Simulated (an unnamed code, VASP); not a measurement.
**Cross-check of MgSe (MgSe (001), 5 units) between VASP and the unnamed code**

One calculation is typed for both programs; each brings its own data sets and cutoff. How far apart do they land? The structure shown is the end of the VASP relaxation below.

Method: plane waves, with VASP 6.6.1 beside it; single point at PBE and band structure at PBE, in the unnamed code.

## (1) The starting structure

The cell holds 10 atoms: 5 Mg and 5 Se. Its edges and angles: a = 3.861 Å, b = 3.861 Å, c = 28.920 Å, α = 90.0°, β = 90.0°, γ = 90.0°. It derives from MgSe (rocksalt MgSe). Vacuum lies along c.

## (2) VASP: relaxation, PBE

This run makes the geometry at which the two programs are then compared.

Lines of VASP's logs that name or quote its potential files are left out.

Input file INCAR:

```
SYSTEM = MgSe
PREC = Normal
ENCUT = 300
EDIFF = 1E-05
NELM = 120
ISMEAR = 0
SIGMA = 0.05
LREAL = .FALSE.
ALGO = Fast
GGA = PE
NBANDS = 30
LORBIT = 11
LWAVE = .FALSE.
LCHARG = .FALSE.
KPAR = 4
IBRION = 2
NSW = 40
ISIF = 2
EDIFFG = -0.03
POTIM = 0.4
MAXMIX = 40
IDIPOL = 3
LDIPOL = .TRUE.
DIPOL = 0.5 0.5 0.5
```

Input file POSCAR:

```
MgSe
1.0
    3.8608030300      0.0000000000      0.0000000000
    0.0000000000      3.8608030300      0.0000000000
    0.0000000000      0.0000000000     28.9200000000
Mg Se
5 5
Direct
    0.5000000000      0.5000000000      0.3112033195
    0.0000000000      0.0000000000      0.4056016598
    0.5000000000      0.5000000000      0.5000000000
    0.0000000000      0.0000000000      0.5943983402
    0.5000000000      0.5000000000      0.6887966805
    0.0000000000      0.0000000000      0.3112033195
    0.5000000000      0.5000000000      0.4056016598
    0.0000000000      0.0000000000      0.5000000000
    0.5000000000      0.5000000000      0.5943983402
    0.0000000000      0.0000000000      0.6887966805
```

Input file KPOINTS:

```
Automatic mesh
0
Gamma
8 8 1
0 0 0
```

PAW data sets: Mg and Se (PBE family, release 64).

Run with:

```sh
mpirun -np 4 vasp_std
```

Numbers of over 12 decimals in the logs are rounded to 6 here.

The program printed:

```text
[banner, memory and clock lines left out]
running    4 mpi-ranks, on    1 nodes
 distrk:  each k-point on    1 cores,    4 groups
 distr:  one band on    1 cores,    1 groups

 POSCAR found type information on POSCAR MgSe
 POSCAR found :  2 types and      10 ions
 LDA part: xc-table for (Slater+PW92), standard interpolation
 POSCAR, INCAR and KPOINTS ok, starting setup
 FFT: planning ... GRIDC
 FFT: planning ... GRID_SOFT
 FFT: planning ... GRID
 WAVECAR not read
 entering main loop
       N       E                     dE             d eps       ncg     rms          rms(c)
DAV:   1     0.198046586764E+03    0.19805E+03   -0.10116E+04   900   0.645E+02
DAV:   2    -0.100814589198E+02   -0.20813E+03   -0.20110E+03  1274   0.151E+02
DAV:   3    -0.378538293563E+02   -0.27772E+02   -0.27591E+02  1076   0.590E+01
DAV:   4    -0.386947185091E+02   -0.84089E+00   -0.83979E+00  1210   0.125E+01
DAV:   5    -0.387113986848E+02   -0.16680E-01   -0.16677E-01  1142   0.161E+00    0.683E+00
RMM:   6    -0.370198971933E+02    0.16915E+01   -0.22663E+00   900   0.452E+00    0.417E+00
RMM:   7    -0.367389065399E+02    0.28099E+00   -0.24536E+00   900   0.461E+00    0.194E+00
RMM:   8    -0.367375779551E+02    0.13286E-02   -0.35659E-01   900   0.205E+00    0.748E-01
RMM:   9    -0.367178224227E+02    0.19756E-01   -0.50776E-02   900   0.791E-01    0.143E-01
RMM:  10    -0.367202483824E+02   -0.24260E-02   -0.20426E-02   901   0.424E-01    0.226E-01
RMM:  11    -0.367189722027E+02    0.12762E-02   -0.27190E-03   900   0.197E-01    0.442E-02
RMM:  12    -0.367194429410E+02   -0.47074E-03   -0.17478E-03   900   0.139E-01    0.308E-02
RMM:  13    -0.367196807292E+02   -0.23779E-03   -0.23119E-04   918   0.559E-02    0.270E-02
RMM:  14    -0.367200231341E+02   -0.34240E-03   -0.88611E-05   770   0.306E-02    0.183E-02
RMM:  15    -0.367201166171E+02   -0.93483E-04   -0.72136E-05   797   0.237E-02    0.370E-03
RMM:  16    -0.367201978555E+02   -0.81238E-04   -0.15806E-05   635   0.121E-02    0.314E-03
RMM:  17    -0.367202136645E+02   -0.15809E-04   -0.48117E-06   514   0.575E-03    0.310E-03
RMM:  18    -0.367202255517E+02   -0.11887E-04   -0.19560E-06   443   0.439E-03    0.161E-03
RMM:  19    -0.367202346390E+02   -0.90872E-05   -0.29313E-06   551   0.518E-03
   1 F= -.36720235E+02 E0= -.36720235E+02  d E =-.367202E+02
[... from here on, the cycles between the ionic steps are left out ...]
   2 F= -.36763604E+02 E0= -.36763604E+02  d E =-.433692E-01
   3 F= -.36838053E+02 E0= -.36838053E+02  d E =-.117818E+00
   4 F= -.36843707E+02 E0= -.36843707E+02  d E =-.123472E+00
   5 F= -.36862311E+02 E0= -.36862311E+02  d E =-.186044E-01
   6 F= -.36870359E+02 E0= -.36870359E+02  d E =-.266516E-01
   7 F= -.36873513E+02 E0= -.36873513E+02  d E =-.315450E-02
   8 F= -.36875206E+02 E0= -.36875206E+02  d E =-.484729E-02
   9 F= -.36875758E+02 E0= -.36875758E+02  d E =-.551771E-03
  10 F= -.36876663E+02 E0= -.36876663E+02  d E =-.145714E-02
  11 F= -.36877094E+02 E0= -.36877094E+02  d E =-.430451E-03
 ZBRENT: can't locate minimum, use default step
 trial-energy change:   -0.000430  1 .order   -0.000424   -0.000471   -0.000376
 step:   4.8031(harm=  5.9817)  dis= 0.01399  next Energy=   -36.877836 (dE=-0.117E-02)
 bond charge predicted
       N       E                     dE             d eps       ncg     rms          rms(c)
DAV:   1    -0.368764438467E+02    0.65410E-03   -0.32956E-01   924   0.225E+00    0.205E-01
RMM:   2    -0.368776342746E+02   -0.11904E-02   -0.14348E-02   900   0.492E-01    0.326E-02
RMM:   3    -0.368777917530E+02   -0.15748E-03   -0.13840E-03   897   0.175E-01    0.179E-02
RMM:   4    -0.368778190893E+02   -0.27336E-04   -0.25698E-04   880   0.754E-02    0.213E-02
RMM:   5    -0.368778224626E+02   -0.33733E-05   -0.52753E-05   741   0.351E-02
  12 F= -.36877822E+02 E0= -.36877822E+02  d E =-.115933E-02
 curvature:  -6.92 expect dE=-0.180E-03 dE for cont linesearch -0.207E-04
 trial: gam= 0.00000 g(F)=  0.260E-04 g(S)=  0.000E+00 ort = 0.538E-04 (trialstep = 0.192E+01)
 search vector abs. value=  0.260E-04
 reached required accuracy - stopping structural energy minimisation
```

Hardware: 4 MPI ranks of Intel Xeon 6975P-C (Granite Rapids), shared host.

OUTCAR, selected parts (step 2):

```text
ion  position               nearest neighbor table
   1  0.500  0.500  0.311-   7 2.73   6 2.73   6 2.73   6 2.73   6 2.73
   2  0.000  0.000  0.406-   8 2.73   6 2.73   7 2.73   7 2.73   7 2.73   7 2.73
   3  0.500  0.500  0.500-   7 2.73   9 2.73   8 2.73   8 2.73   8 2.73   8 2.73
   4  0.000  0.000  0.594-   8 2.73  10 2.73   9 2.73   9 2.73   9 2.73   9 2.73
   5  0.500  0.500  0.689-   9 2.73  10 2.73  10 2.73  10 2.73  10 2.73
   6  0.000  0.000  0.311-   2 2.73   1 2.73   1 2.73   1 2.73   1 2.73
   7  0.500  0.500  0.406-   3 2.73   1 2.73   2 2.73   2 2.73   2 2.73   2 2.73
   8  0.000  0.000  0.500-   2 2.73   4 2.73   3 2.73   3 2.73   3 2.73   3 2.73
   9  0.500  0.500  0.594-   3 2.73   5 2.73   4 2.73   4 2.73   4 2.73   4 2.73
  10  0.000  0.000  0.689-   4 2.73   5 2.73   5 2.73   5 2.73   5 2.73

  LATTYP: Found a simple tetragonal cell.
 ALAT       =     3.8608030300
 C/A-ratio  =     7.4906696289

 Subroutine GETGRP returns: Found 16 space group operations
 (whereof 16 operations were pure point group operations)

The static configuration has the point symmetry D_4h.

 Found     15 irreducible k-points:

   k-points           NKPTS =     15   k-points in BZ     NKDIM =     15   number of bands    NBANDS=     30

   dimension x,y,z NGX =    16 NGY =   16 NGZ =  126
   dimension x,y,z NGXF=    32 NGYF=   32 NGZF=  252

   ENCUT  =  300.0 eV  22.05 Ry    4.70 a.u.   5.45  5.45 40.84*2*pi/ulx,y,z

   NELECT =      40.0000    total number of electrons

 k-points in reciprocal lattice and weights: Automatic mesh
   0.00000000  0.00000000  0.00000000       0.016
   0.12500000  0.00000000  0.00000000       0.062
   0.25000000  0.00000000  0.00000000       0.062
   0.37500000  0.00000000  0.00000000       0.062
   0.50000000  0.00000000  0.00000000       0.031
   0.12500000  0.12500000  0.00000000       0.062
   0.25000000  0.12500000  0.00000000       0.125
   0.37500000  0.12500000  0.00000000       0.125
   0.50000000  0.12500000  0.00000000       0.062
[...]
0.50000000  0.37500000  0.00000000       0.062
   0.50000000  0.50000000  0.00000000       0.016

 dipolmoment           0.000000      0.000000     -0.000000 electrons x Angstroem

 average (electrostatic) potential at core
       1 -42.7168       2 -42.4832       3 -42.4338       4 -42.4832       5 -42.7168
       6 -58.0094       7 -58.2484       8 -58.0166       9 -58.2484      10 -58.0094

 E-fermi :  -1.0941

 k-point     1 :       0.0000    0.0000    0.0000
  band No.  band energies     occupation
    ...
     16      -1.6990      2.00000
     17      -1.6990      2.00000
     18      -1.6916      2.00000
     19      -1.3644      2.00000
     20      -1.3644      2.00000
     21       0.7978      0.00000
     22       1.1066      0.00000
     23       1.2903      0.00000
     24       2.0778      0.00000
     25       2.6002      0.00000
    ...

 k-point     2 :       0.1250    0.0000    0.0000
  band No.  band energies     occupation
    ...
     16      -1.9584      2.00000
     17      -1.7227      2.00000
     18      -1.6630      2.00000
     19      -1.4445      2.00000
     20      -1.3577      2.00000
     21       1.3281      0.00000
     22       1.7099      0.00000
     23       1.7265      0.00000
     24       2.3813      0.00000
     25       2.8392      0.00000
    ...

 k-point     3 :       0.2500    0.0000    0.0000
  band No.  band energies     occupation
    ...
     16      -1.8070      2.00000
     17      -1.7345      2.00000
     18      -1.7272      2.00000
     19      -1.5836      2.00000
     20      -1.3697      2.00000
     21       2.0413      0.00000
     22       2.2999      0.00000
     23       2.5202      0.00000
     24       2.8412      0.00000
     25       3.0200      0.00000
    ...

  Total       -1.0323855     -1.0323855      0.2192511      0.0000000      0.0000000      0.0000000
  in kB       -3.8370626     -3.8370626      0.8148895      0.0000000      0.0000000      0.0000000
  external PRESSURE =      -2.2864119 kB  Pullay stress =       0.0000000 kB

  energy-cutoff  :      300.00
  volume of cell :      431.08
      direct lattice vectors                 reciprocal lattice vectors
     3.860803030  0.000000000  0.000000000     0.259013473  0.000000000  0.000000000
     0.000000000  3.860803030  0.000000000     0.000000000  0.259013473  0.000000000
     0.000000000  0.000000000 28.920000000     0.000000000  0.000000000  0.034578147

 POSITION                                       TOTAL-FORCE (eV/Angst)
 -----------------------------------------------------------------------------------
      1.93040      1.93040      9.09879         0.000000      0.000000     -0.011686
      0.00000      0.00000     11.61705         0.000000     -0.000000     -0.006669
      1.93040      1.93040     14.46000         0.000000     -0.000000      0.000000
      0.00000      3.86080     17.30295         0.000000     -0.000000      0.006669
      1.93040      1.93040     19.82121         0.000000     -0.000000      0.011686
      0.00000      0.00000      8.83601        -0.000000     -0.000000     -0.008044
      1.93040      1.93040     11.72978        -0.000000      0.000000      0.009526
      0.00000      0.00000     14.46000         0.000000     -0.000000      0.000000
      1.93040      1.93040     17.19022         0.000000      0.000000     -0.009526
      0.00000      0.00000     20.08399         0.000000     -0.000000      0.008044
 -----------------------------------------------------------------------------------
    total drift:                                0.000000     -0.000000     -0.000000

  FREE ENERGIE OF THE ION-ELECTRON SYSTEM (eV)
  ---------------------------------------------------
  free  energy   TOTEN  =       -36.8778224626 eV

  energy  without entropy=      -36.8778224626  energy(sigma->0) =      -36.87782246

 reached required accuracy - stopping structural energy minimisation

 vacuum level on the upper side and lower side of the slab         3.977         3.977

 total charge
# of ion       s       p       d       tot
------------------------------------------
    1        0.145   0.113   0.029   0.287
    2        0.141   0.118   0.031   0.291
    3        0.141   0.120   0.033   0.294
    4        0.141   0.118   0.031   0.291
    5        0.145   0.113   0.029   0.287
    6        1.438   2.449   0.009   3.895
    7        1.435   2.507   0.013   3.954
    8        1.435   2.484   0.011   3.930
    9        1.435   2.507   0.013   3.954
   10        1.438   2.449   0.009   3.895
--------------------------------------------------
tot          7.894  12.976   0.208  21.078

[... 3 further parts left out ...]
```

The run keeps the 16 symmetry operations of its start, so it cannot find a distortion of lower symmetry.

## (3) the unnamed code: single point, PBE

The unnamed code runs on its default PAW (the set named soft_2) files.

The same cell, functional, mesh and smearing now go to the unnamed code, which takes its cutoff from its data sets.

Input file input.yaml:

```yaml
crystal:
  lattice:
    - [3.86080303, 0.0, 0.0]
    - [0.0, 3.86080303, 0.0]
    - [0.0, 0.0, 28.92]
  atoms:
    - { symbol: Mg, position: [0.5, 0.5, 0.31461941] }
    - { symbol: Mg, position: [0.0, 0.0, 0.40169614] }
    - { symbol: Mg, position: [0.5, 0.5, 0.5] }
    - { symbol: Mg, position: [0.0, 0.0, 0.59830386] }
    - { symbol: Mg, position: [0.5, 0.5, 0.68538059] }
    - { symbol: Se, position: [0.0, 0.0, 0.30553295] }
    - { symbol: Se, position: [0.5, 0.5, 0.40559389] }
    - { symbol: Se, position: [0.0, 0.0, 0.5] }
    - { symbol: Se, position: [0.5, 0.5, 0.59440611] }
    - { symbol: Se, position: [0.0, 0.0, 0.69446705] }
hamiltonian:
  xc: pbe
  pseudopotentials: { kind: paw }
kpoints:
  mp_grid: { grid: [8, 8, 1] }
scf:
  occupations: { method: gaussian, width: 0.05 }
  n_extra_bands: 6
efield:
  axis: 3
  dipole_correction: true
  ramp_width: 0.04
output:
  forces: true
  eigenvalues: true
```

Run with:

```sh
dft run input.yaml --threads 4 --pin off --max-ram 9216MiB --backend cpu --events-out ev --progress --plain --runs-dir out
```

The program printed:

```text
scf.n_extra_bands = 6 over 65 filled bands (N_el = 130.0): the run solves 71 bands
Engine: dft, x86_64-unknown-linux-gnu
Pseudopotentials: kind: paw
Pseudopotential: Mg, paw, valence charge 10, recommended cutoff 420 eV (normal), Mg.paw
Pseudopotential: Se, paw, valence charge 16, recommended cutoff 420 eV (normal), Se.paw
Functional definition: PBE
  parameter kappa = 0.804
  parameter beta = 0.066725
  exchange = pbe_x(kappa = kappa, mu = beta*pi^2/3)
  correlation = pbe_c(beta = beta)
Crystal: 10 atoms, lattice volume = 431.076 Å³
Basis set: ecut = 420 eV, 8497 PW (Γ), exchange–correlation on 54×54×400 points (8 copies of the dense FFT grid, shifted against one another)
Bands: 71, of which v1, the nominal top of the filled ones, is band 65 counted from 1 (64 counted from 0)
Symmetry: 8 space group operations
k-points: 15 of 64
Non-local potential: Mg, projectors of the file, l = 0: 3, l = 1: 2, l = 2: 1
Non-local potential: Se, projectors of the file, l = 0: 2, l = 1: 2, l = 2: 3, l = 3: 1
PAW form: soft (Blöchl's): semilocal exchange-correlation on the pseudo side does not see the compensation charge
PAW one-centre angular grid: Mg, 110 points (default); XC on 64 Gauss nodes
PAW one-centre angular grid: Se, 590 points (default); XC on 64 Gauss nodes
Initial density: superposition of atomic densities (neutral atoms: chi_scale 0, normalization atom), corrected by the library's trained network
Initial wavefunctions: pseudopotential atomic-orbital guess
Functional: x = pbe(κ = 0.804, μ = 0.219515), c = pbe(β = 0.066725)
SCF iter   1: F=—  HF=-36976.248612 eV  |F-HF|=—  |Δ(HF+E_count)|=         —  Δρ=8.96e-4  dr2=1.24e-2  ethr=1.77e-3  p=0.000 e·Å  D=1.44e-14 V/Å  ΔV_dip=-0.00 eV  dr2_dipole=1.08e-9  V_vac-E_F(+/−)=4.35/4.35 eV  ⟨swp⟩=8.5  Hψ=4672  notcnv=0
efield: sawtooth ramp at fractional position 0.9800 (placed from the atoms, in the widest stretch of the axis that holds none; the zero of the levels goes with the place), width 0.0400; the density the first Hamiltonian is built on has a dipole p = 0.000 e·Å; the dipole correction subtracts the counter field D = 1.44e-14 V/Å, which shifts the + side's vacuum level by -0.00 eV against the − side's; the planar-averaged density in the ramp window peaks in size at 1.1e-5 e/Å³
preconditioner: auto → Resta (q_TF=auto, 2.234 Å⁻¹)  ε∞=2.7  [insulator: Δε(μ)=1.781 eV  Ē_g=8.568 eV  σ=0.050 eV  W_gap=1.00  n_scr=80 (ndim 8)  ℏωp=11.3 eV  f_vac=0.499  D(μ)=0.00/eV (n_scr^D=0)  ε∞_Penn≈2.7  vacuum switching on, ρ_ref=5.3e-3 e/Å³]
SCF iter   2: F=—  HF=-36976.247712 eV  |F-HF|=—  |Δ(HF+E_count)|=   9.00e-4  Δρ=4.48e-4  dr2=1.42e-3  ethr=9.56e-6  p=0.000 e·Å  D=7.54e-6 V/Å  ΔV_dip=-0.00 eV  dr2_dipole=6.88e-10  V_vac-E_F(+/−)=4.42/4.42 eV  ⟨swp⟩=2.3  Hψ=1644  notcnv=0  defer=12
SCF iter   3: F=—  HF=-36976.248003 eV  |F-HF|=—  |Δ(HF+E_count)|=   2.92e-4  Δρ=2.18e-4  dr2=3.01e-4  ethr=1.09e-6  p=0.000 e·Å  D=1.71e-6 V/Å  ΔV_dip=-0.00 eV  dr2_dipole=2.31e-11  V_vac-E_F(+/−)=4.41/4.41 eV  ⟨swp⟩=2.0  Hψ=1311  notcnv=0  defer=12
SCF iter   4: F=—  HF=-36976.248174 eV  |F-HF|=—  |Δ(HF+E_count)|=   1.71e-4  Δρ=5.78e-5  dr2=1.91e-5  ethr=2.32e-7  p=0.000 e·Å  D=1.47e-6 V/Å  ΔV_dip=-0.00 eV  dr2_dipole=1.45e-10  V_vac-E_F(+/−)=4.42/4.42 eV  ⟨swp⟩=2.0  Hψ=1332  notcnv=0  defer=12
SCF iter   5: F=—  HF=-36976.247922 eV  |F-HF|=—  |Δ(HF+E_count)|=   2.52e-4  Δρ=1.75e-5  dr2=1.62e-6  ethr=1.47e-8  p=-0.000 e·Å  D=-1.52e-6 V/Å  ΔV_dip=0.00 eV  dr2_dipole=1.54e-10  V_vac-E_F(+/−)=4.42/4.42 eV  ⟨swp⟩=2.0  Hψ=1798  notcnv=0  defer=12
SCF iter   6: F=-36976.247922 eV  HF=-36976.247922 eV  |F-HF|=3.70e-7  |Δ(HF+E_count)|=   8.53e-8  Δρ=4.30e-6  dr2=9.30e-8  ethr=7.69e-11  p=0.000 e·Å  D=1.11e-6 V/Å  ΔV_dip=-0.00 eV  dr2_dipole=6.87e-11  V_vac-E_F(+/−)=4.42/4.42 eV  ⟨swp⟩=10.9  Hψ=6142  notcnv=0
SCF 1 converged in 6 iterations: F = -36976.247922 eV  dr2 = 9.30e-8
  greatest PAW one-centre occupation: 1.000 electrons in one spin orbital (limit 2), on the Mg atom at site 2 (counted from 0), in its partial waves of l = 0
SCF converged after 6 iterations
Free energy (F): -36976.247922 eV
Harris-Foulkes:  -36976.247922 eV  (|F-HF|=3.70e-7)
Internal energy: -36976.247922 eV  (E = F + TS)
E sigma→0 (E₀):  -36976.247922 eV
Fermi energy:    1.692946 eV
Dipole field:    D = -0.000006 V/Å  (p = -0.000015 e·Å, saw-weighted, corrected)
Work function:   Φ+ = 4.4227 eV   Φ− = 4.4225 eV
Levels:          The Fermi level and band energies are counted from a zero that moves with the ramp; work functions are not
--- Per-component energies (eV) ---
  E_band       = -4390.562636
  E_kinetic    = 979.877526
  E_local      = -158062.855173  (includes V_loc(G=0)·N_el)
  E_nonlocal   = -2506.739052
  E_hartree    = 77464.775803
  E_xc         = -671.299030
  E_vxc        = -685.039159  (∫ρ·V_xc dr)
  E_paw        = -11018.271511  (= ΣΔE_a)
  E_vpaw       = 954.652950  (= ΣTr[D̂ρ^β])
  E_aug_tail   = -0.002989  (compensation charges beyond the density's cutoff)
  E_efield     = 0.000000  (sawtooth field / dipole correction)
  E_vefield    = 0.000000  (∫n·V_field dr)
  E_ewald      = 56838.266503
  E_smearing   = -0.000000  (= −TS)
  E_closure    = -0.000000  (closes the sum)
  Σ components = -36976.247922   (vs F -36976.247922, Δ=0.00e0)
--- Forces (eV/Å), atoms counted from 1 ---
  atom   1  Mg    -0.00000000     0.00000000    -0.01809777
  atom   2  Mg     0.00000000     0.00000000    -0.00820372
  atom   3  Mg    -0.00000000     0.00000000    -0.00000697
  atom   4  Mg    -0.00000000     0.00000000     0.00819214
  atom   5  Mg     0.00000000     0.00000000     0.01809107
  atom   6  Se    -0.00000000     0.00000000    -0.01246191
  atom   7  Se    -0.00000000     0.00000000     0.00600698
  atom   8  Se     0.00000000     0.00000000     0.00000816
  atom   9  Se     0.00000000     0.00000000    -0.00599268
  atom  10  Se     0.00000000     0.00000000     0.01246837
  max |Σ_I F_I| component: 3.66e-6 eV/Å
--- Band table (eV; the first three rows and the last of 15) ---
  k-point 0: bands = [... 61 lower, 0.4344, 0.4403, 0.7659, 0.7659, 2.9480, 3.2524, 3.4395, 4.2212, ... 2 higher]
  k-point 1: bands = [... 61 lower, 0.4083, 0.4701, 0.6854, 0.7723, 3.4773, 3.8577, 3.8696, 4.5243, ... 2 higher]
  k-point 2: bands = [... 61 lower, 0.3958, 0.4032, 0.5487, 0.7597, 4.1885, 4.4452, 4.6635, 4.9829, ... 2 higher]
  k-point 14: bands = [... 61 lower, -1.1206, -1.0946, -0.3033, -0.1314, 2.6117, 3.0122, 3.2866, 4.3078, ... 2 higher]
```

The job ended after 6 s (4 threads of Intel Xeon Platinum 8559C (Emerald Rapids), shared host; peak memory 1.2 GiB; 23 s of CPU time).

The column dr2 measures how far the density is from self-consistency, as an energy; F and HF (Harris–Foulkes) agree once it is small.

## (4) Comparison

Known differences besides the PAW data sets themselves: the data sets hold 130 valence electrons in the unnamed code (default PAW (the set named soft_2) files) and 40 in VASP; the cutoff is 420 eV in the unnamed code and 300 eV in VASP (PREC = Normal); VASP leaves aspherical gradient terms in its spheres out (LASPH is not set), the unnamed code keeps them. Total energies have different zeros and are not compared.

Both answers:

| quantity | unnamed code | VASP | difference |
| --- | --- | --- | --- |
| gap on the k mesh (eV) | 1.839 | 1.813 | +0.026 |

At this near-relaxed geometry the largest component of a force difference is 6 meV/Å.

[end of part 1 of 2]

[Lines on the potential files, build, host, timing and source positions are cut from VASP's logs without a mark.]

[Logs are printed without paths, hosts, clocks, repeated set-up lines and the standing remarks that a program may print on its own settings, such as how far it seeks lower states.]

[Hosts, paths, dates, database ids (printed as entryN), source tags and the programs' standing remarks are cut or masked in the printed files.]
